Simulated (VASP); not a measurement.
A periodic (001) film of Ge (diamond) under uniaxial in-plane strain along a face diagonal of the cubic cell, normal axis and ions relaxed with PBEsol. Strain is counted from an in-plane lattice parameter of 4.031 Å, at which the other in-plane axis is held. That zero-strain cell is tetragonal, slightly stretched in plane relative to cubic Ge, so the gaps are shifted from those of a film strained from the cubic crystal. Gaps from mBJ in VASP (PAW), without spin-orbit coupling, over mesh and path in the film cell's folded zone.

```json
[
 {"strain (%)": "-1", "gap (eV)": "0.601"},
 {"strain (%)": "+1", "gap (eV)": "0.485"}
]
```

Take the line through the two rows and predict the gap at +2 %.

The slope is -0.058 eV per cent, which gives 0.543 + (-0.058)(+2) = 0.43 eV. The run gave 0.37 eV, -0.06 eV from the line, so the dependence isn't linear over this range; another valley or band may have taken over.

Runs of the series that failed, ran out of time, didn't relax or are held back are left out.

The compound is Ge in the diamond structure.
